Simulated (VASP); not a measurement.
All values below come from HSEsol screened hybrid, VASP's PBE PAW potentials (set 64) (plane waves; VASP).

The input files of a VASP run:

### POSCAR
```
NaCl
1
    0.0000000000     2.8157318107     2.8157318107
    2.8157318107     0.0000000000     2.8157318107
    2.8157318107     2.8157318107     0.0000000000
Na Cl
1 1
Direct
  0.0000000000   0.0000000000   0.0000000000
  0.5000000000   0.5000000000   0.5000000000
```

### KPOINTS
```
K-points
0
Gamma
6 6 6
0 0 0
```

INCAR:
```
# general
SYSTEM  =NaCl
PREC    =Accurate
ENCUT   =520
LREAL   =F
LASPH   =T
ISYM    =3

# electronic loop
EDIFF   =1E-6   # SCF stop (eV)
NELM    =60
ALGO    =Normal

# smearing
ISMEAR  =0
SIGMA   =0.05   # width (eV)

# functional
GGA     =PS   # PBEsol
LHFCALC =T
AEXX    =0.25
HFSCREEN=0.2
PRECFOCK=Fast

# ions
ISIF    =2

# output
LWAVE   =F
LCHARG  =F
```

POTCAR, in this order: Na_pv Cl (PBE.64 set). Program: vasp_std. Read from the step before: WAVECAR.

The run wrote:

File OUTCAR:
```
 ion  position               nearest neighbor table
   1  0.000  0.000  0.000-
   2  0.500  0.500  0.500-
  LATTYP: Found a face centered cubic cell.
 ALAT       =     5.6314636214
 Subroutine PRICEL returns:
 Original cell was already a primitive cell.
 Subroutine GETGRP returns: Found 48 space group operations
The static configuration has the point symmetry O_h .
The dynamic configuration has the point symmetry O_h .
 Subroutine INISYM returns: Found 48 space group operations
 Subroutine IBZKPT returns following result:
 Found     16 irreducible k-points:

 Following reciprocal coordinates:
            Coordinates               Weight
  0.000000  0.000000  0.000000      1.000000
  0.166667  0.000000  0.000000      8.000000
  0.333333  0.000000  0.000000      8.000000
  0.500000  0.000000  0.000000      4.000000
  0.166667  0.166667  0.000000      6.000000
  0.333333  0.166667  0.000000     24.000000
  0.500000  0.166667  0.000000     24.000000
 -0.333333  0.166667  0.000000     24.000000
 -0.166667  0.166667  0.000000     12.000000
  0.333333  0.333333  0.000000      6.000000
  0.500000  0.333333  0.000000     24.000000
 -0.333333  0.333333  0.000000     12.000000
  0.500000  0.500000  0.000000      3.000000
  0.500000  0.333333  0.166667     24.000000
 -0.333333  0.333333  0.166667     24.000000
 -0.333333  0.500000  0.166667     12.000000
 Subroutine IBZKPT_HF returns following result:
   k-points           NKPTS =     16   k-points in BZ     NKDIM =    216   number of bands    NBANDS=     11
   number of dos      NEDOS =    301   number of ions     NIONS =      2
   total plane-waves  NPLWV =  27000
   dimension x,y,z NGX =    30 NGY =   30 NGZ =   30
   dimension x,y,z NGXF=    60 NGYF=   60 NGZF=   60
   ions per type =               1   1
   PREC   = accura    normal or accurate (medium, high low for compatibility)
   ISTART =      1    job   : 0-new  1-cont  2-samecut
   ICHARG =      0    charge: 1-file 2-atom 10-const
   ISPIN  =      1    spin polarized calculation?
   LNONCOLLINEAR =      F non collinear calculations
   LSORBIT =      F    spin-orbit coupling
   INIWAV =      1    electr: 0-lowe 1-rand  2-diag
   ENCUT  =  520.0 eV  38.22 Ry    6.18 a.u.   7.40  7.40  7.40*2*pi/ulx,y,z
   NELM   =     60;   NELMIN=  2; NELMDL=  0     # of ELM steps
   EDIFF  = 0.1E-05   stopping-criterion for ELM
   LREAL  =      F    real-space projection
   NLSPLINE    = F    spline interpolate recip. space projectors
   LMAXMIX     =    2 max onsite mixed and CHGCAR
   VOSKOWN=      0    Vosko Wilk Nusair interpolation
   EDIFFG = 0.1E-04   stopping-criterion for IOM
   NSW    =      0    number of steps for IOM
   NBLOCK =      1;   KBLOCK =      1    inner block; outer block
   IBRION =     -1    ionic relax: 0-MD 1-quasi-New 2-CG
   NFREE  =      0    steps in history (QN), initial steepest desc. (CG)
   ISIF   =      2    stress and relaxation
   ISYM   =      3    0-nonsym 1-usesym 2-fastsym
   TEIN   =    0.0    initial temperature
   TEBEG  =    0.0;   TEEND  =   0.0 temperature during run
   SMASS  =  -3.00    Nose mass-parameter (am)
   PSTRESS=    0.0 pullay stress
   NELECT =      14.0000    total number of electrons
   EFERMI =   0.00;   METHOD = LEGACY
   ISMEAR =     0;   SIGMA  =   0.05  broadening in eV -4-tet -1-fermi 0-gaus
   IALGO  =     38    algorithm
   LDIAG  =      T    sub-space diagonalisation (order eigenvalues)
   IMIX   =      1    mixing-type and parameters
     AMIX     =   0.40;   BMIX     =  1.00
     AMIX_MAG =   1.60;   BMIX_MAG =  1.00
     AMIN     =   0.10
   GGA     = PS    functional components
   VOSKOWN =     0    Vosko Wilk Nusair interpolation
...
```

**OSZICAR**
```
       N       E                     dE             d eps       ncg     rms          rms(c)
DAV:   1    -0.807117474999E+01   -0.80712E+01   -0.16247E-01   352   0.437E+00    0.250E-01
DAV:   2    -0.807210259075E+01   -0.92784E-03   -0.62875E-03   388   0.108E+00    0.162E-01
DAV:   3    -0.807202653816E+01    0.76053E-04   -0.60724E-04   406   0.326E-01    0.854E-02
DAV:   4    -0.807205197364E+01   -0.25435E-04   -0.72430E-05   406   0.112E-01    0.519E-02
DAV:   5    -0.807206040656E+01   -0.84329E-05   -0.34912E-06   406   0.300E-02    0.322E-02
DAV:   6    -0.807206318510E+01   -0.27785E-05   -0.65865E-07   245   0.112E-02    0.195E-02
DAV:   7    -0.807206438671E+01   -0.12016E-05   -0.44594E-07   194   0.757E-03    0.119E-02
DAV:   8    -0.807206490147E+01   -0.51476E-06   -0.11337E-07   194   0.387E-03
   1 F= -.80720649E+01 E0= -.80720649E+01  d E =-.115338E-15
```

**OUTCAR**
```
------------------------ aborting loop because EDIFF is reached ----------------------------------------
  FORCE on cell =-STRESS in cart. coord.  units (eV):
  Direction    XX          YY          ZZ          XY          YZ          ZX
  --------------------------------------------------------------------------------------
  Total       -0.1689588     -0.1689588     -0.1689588      0.0000000     -0.0000000      0.0000000
  in kB       -6.0629981     -6.0629981     -6.0629981      0.0000000     -0.0000000      0.0000000
  external PRESSURE =      -6.0629981 kB  Pullay stress =       0.0000000 kB
  volume of cell :       44.65
      direct lattice vectors                 reciprocal lattice vectors
     0.000000000  2.815731811  2.815731811    -0.177573730  0.177573730  0.177573730
     2.815731811  0.000000000  2.815731811     0.177573730 -0.177573730  0.177573730
     2.815731811  2.815731811  0.000000000     0.177573730  0.177573730 -0.177573730
  FREE ENERGIE OF THE ION-ELECTRON SYSTEM (eV)
  ---------------------------------------------------
  free  energy   TOTEN  =        -8.0720649015 eV

  energy  without entropy=       -8.0720649015  energy(sigma->0) =       -8.07206490

  exchange ACFDT corr.  =         0.00000000  see jH, gK, PRB 81, 115126
```
(Selected blocks of OUTCAR.)

The compound is NaCl in the rock salt structure. This cell is one point of a volume scan, at 0.97 of the reference volume. The cell's shape comes from a PBE relaxation.
